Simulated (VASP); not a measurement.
OSZICAR of a VASP run on Be₂C (antifluorite):

OSZICAR:
```
       N       E                     dE             d eps       ncg     rms          rms(c)
DAV:   1     0.749465973928E+01    0.74947E+01   -0.42964E+03   560   0.928E+02
DAV:   2    -0.162089117911E+02   -0.23704E+02   -0.23095E+02   864   0.131E+02
DAV:   3    -0.166224640000E+02   -0.41355E+00   -0.41355E+00   648   0.178E+01
DAV:   4    -0.166250662115E+02   -0.26022E-02   -0.26022E-02   912   0.143E+00
DAV:   5    -0.166250669571E+02   -0.74552E-06   -0.74552E-06   672   0.193E-02    0.570E+00
DAV:   6    -0.155552358808E+02    0.10698E+01   -0.42814E+00   568   0.118E+01    0.234E+00
DAV:   7    -0.155229500520E+02    0.32286E-01   -0.22188E-01   824   0.337E+00    0.133E+00
DAV:   8    -0.155223686155E+02    0.58144E-03   -0.76606E-03   560   0.114E+00    0.199E-01
DAV:   9    -0.155223713800E+02   -0.27645E-05   -0.55187E-05   944   0.834E-02    0.164E-01
DAV:  10    -0.155224218283E+02   -0.50448E-04   -0.31810E-04   616   0.122E-01    0.206E-02
DAV:  11    -0.155224126478E+02    0.91805E-05   -0.35334E-05   640   0.374E-02    0.843E-03
DAV:  12    -0.155224122170E+02    0.43076E-06   -0.51977E-06   688   0.164E-02    0.119E-03
DAV:  13    -0.155224122708E+02   -0.53802E-07   -0.40922E-08   520   0.231E-03
   1 F= -.15522412E+02 E0= -.15522412E+02  d E =-.217313E-13
```

Problem. Which electronic solver shows in the log?

Solution. It is blocked Davidson (ALGO = Normal, or the opening steps of other solvers). The INCAR had ALGO = Normal.

Problem. Can the final energy be trusted as converged?

Solution. The calculation finished and met its thresholds. It stopped with EDIFF = 1E-7, NELM = 100 (vdW-DF-cx, plane waves, VASP's PBE PAW potentials (set 64)).

The compound is Be2C in the antifluorite structure. This cell is one point of a volume scan, at 0.94 of the reference volume.
